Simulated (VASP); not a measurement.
A run of VASP 6.6.1:

The input INCAR:

```
PREC     = Accurate       # precision mode
ENCUT    = 520            # plane-wave cutoff, eV
EDIFF    = 1E-6           # SCF threshold, eV
ISMEAR   = -1             # smearing method
SIGMA    = 0.05           # smearing width, eV
LREAL    = F              # projectors in reciprocal space
LASPH    = T              # aspherical terms in the spheres
NELM     = 100            # most SCF steps
ALGO     = Normal         # electronic algorithm
ISIF     = 2              # what is computed and relaxed
LWAVE    = F              # write WAVECAR
LCHARG   = F              # write CHGCAR
METAGGA  = R2SCAN         # meta-GGA
LMIXTAU  = T            
NBANDS   = 19             # bands
```

The input KPOINTS:

```
regular mesh
0
Gamma
  8 8 8
```

The input POSCAR:

```
GePd
1.0
    3.1716700000      0.0000000000      0.0000000000
    0.0000000000      3.1716700000      0.0000000000
    0.0000000000      0.0000000000      3.1716700000
Ge Pd
1 1
Direct
    0.0000000000      0.0000000000      0.0000000000
    0.5000000000      0.5000000000      0.5000000000
```

Potentials or basis: VASP PAW PBE potentials, release 64 (Ge_d, Pd).

Command:

```console
$ cat potpaw_PBE.64/Ge_d/POTCAR potpaw_PBE.64/Pd/POTCAR > POTCAR
$ mpirun -np 1 vasp_std > vasp.out
```

Hardware: 1 thread of Intel(R) Xeon(R) Platinum 8488C (Sapphire Rapids), on a shared host.

Question: Estimate the wall time of this run.

Answer: It took 38 s on 1 thread of Intel(R) Xeon(R) Platinum 8488C (Sapphire Rapids), on a shared host, peak memory 0.16 GiB. Counts: scf iterations 15, k points 35.
